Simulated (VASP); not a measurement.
Input for VASP

File POSCAR:
```
HgSe
1
    0.0000000000     3.0400000000     3.0400000000
    3.0400000000     0.0000000000     3.0400000000
    3.0400000000     3.0400000000     0.0000000000
Hg Se
1 1
Direct
  0.0000000000   0.0000000000   0.0000000000
  0.2500000000   0.2500000000   0.2500000000
```

### INCAR
```
LMAXMIX = 6
PREC = Accurate
LASPH = T   ! aspherical one-centre terms
SYSTEM = HgSe
NELM = 100   ! most electronic steps
IBRION = 2   ! conjugate gradients
ALGO = Normal   ! blocked Davidson
LWAVE = F
LREAL = F
SIGMA = 0.05   ! width (eV)
ISIF = 3   ! ions, shape and volume
ENCUT = 520   ! plane-wave cut-off (eV)
LCHARG = F
IVDW = 11
GGA = PE   ! PBE
NSW = 60   ! most ionic steps
EDIFFG = -0.01   ! ionic stop
ISMEAR = 0
EDIFF = 1E-6   ! SCF stop (eV)
```

File KPOINTS:
```
Automatic mesh
0
Gamma
7 7 7
0 0 0
```

POTCAR, in this order: Hg Se (PBE.64 set). Program: vasp_std.

Problem. Translate this PBE-D3 (zero damping) calculation to Quantum ESPRESSO's pw.x.

Solution. One equivalent input (not run):
```
&CONTROL
  calculation = 'vc-relax'
  pseudo_dir = './pseudo'
  outdir = './out'
  tprnfor = .true.
  tstress = .true.
  nstep = 60
  forc_conv_thr = 0.00039
/
&SYSTEM
  ibrav = 0
  nat = 2
  ntyp = 2
  ecutwfc = 86
  occupations = 'smearing'
  smearing = 'gaussian'
  degauss = 0.003675
  input_dft = 'pbe'
  vdw_corr = 'grimme-d3'
  dftd3_version = 3
  dftd3_threebody = .false.
/
&ELECTRONS
  conv_thr = 7.3e-08
  electron_maxstep = 100
/
&IONS
/
&CELL
/
ATOMIC_SPECIES
  Hg 200.592 Hg.upf
  Se 78.971 Se.upf
CELL_PARAMETERS angstrom
     0.0000000    3.0400000    3.0400000
     3.0400000    0.0000000    3.0400000
     3.0400000    3.0400000    0.0000000
ATOMIC_POSITIONS crystal
  Hg   0.0000000  0.0000000  0.0000000
  Se   0.2500000  0.2500000  0.2500000
K_POINTS automatic
  7 7 7 0 0 0
```
Limits of the translation: the potentials are each code's own (VASP's PAW set, PseudoDojo norm-conserving files in pw.x), so ENCUT and ecutwfc are chosen apart and not converted; conv_thr bounds pw.x's estimated SCF error, while EDIFF bounds the energy change between steps; forc_conv_thr acts on force components and is met together with etot_conv_thr.

The compound is HgSe in the zinc blende structure. This run relaxes it. Symmetry was kept, so distortions that lower it aren't found.
